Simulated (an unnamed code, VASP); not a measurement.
**PtSeS: VASP beside the unnamed code**

```
CELL_PARAMETERS angstrom
3.62222 0.00000 0.00000
-1.81111 3.13693 0.00000
0.00000 0.00000 32.00000
ATOMIC_POSITIONS crystal
Pt 0.00000 0.00000 0.50141
S 0.33333 0.66667 0.53948
Se 0.66667 0.33333 0.45910
```

The cell was built by a generator and needn't be a form met in nature.

Alike in both runs: functional PBE; dispersion D3(BJ); k mesh 9 × 9 × 1; occupations gaussian, width 0.02 eV; no spin polarisation.

The unnamed code relaxed the structure, and its values are those at the end. VASP's run is a single point on that final structure, the one shown.

|  | VASP | unnamed code |
| --- | --- | --- |
| version | VASP 6.6.1 | unnamed code |
| potentials or method | VASP PAW PBE potentials, release 64 (Pt, S, Se) | scalar-relativistic, plane waves, PAW |
| plane-wave cutoff (eV) | 520 | 420 |
| valence electrons in the cell | 22 | 40 |

VASP gave:

- gap on the k mesh at the Fermi level (eV): 1.54
- least direct gap on the mesh (eV): 1.66
- rms of the force components (eV/Å): 0.015

Q: What did the unnamed code give for the same quantities?

A: gap on the k mesh at the Fermi level (eV): 1.54; least direct gap on the mesh (eV): 1.66; rms of the force components (eV/Å): 0.000.

With one functional, cell and mesh, what is left measures potentials, basis and numerics. The two sets of potentials don't hold the same shells in valence.

Caveats: spin-orbit coupling is left out, which moves the levels of the heavy elements.

Time and hardware:

- unnamed code: 43 s of wall time on 1 thread of an Intel Xeon Platinum 8488C (Sapphire Rapids), started by `dft run input.yaml --threads 1 --pin off --max-ram 3072MiB --backend cpu --events-out ev --progress --plain --runs-dir out`.

Each time is that of a single run on a host shared with other jobs, which can slow it. The unnamed code's time covers its whole relaxation, of 4 steps. The unnamed code was a development build.
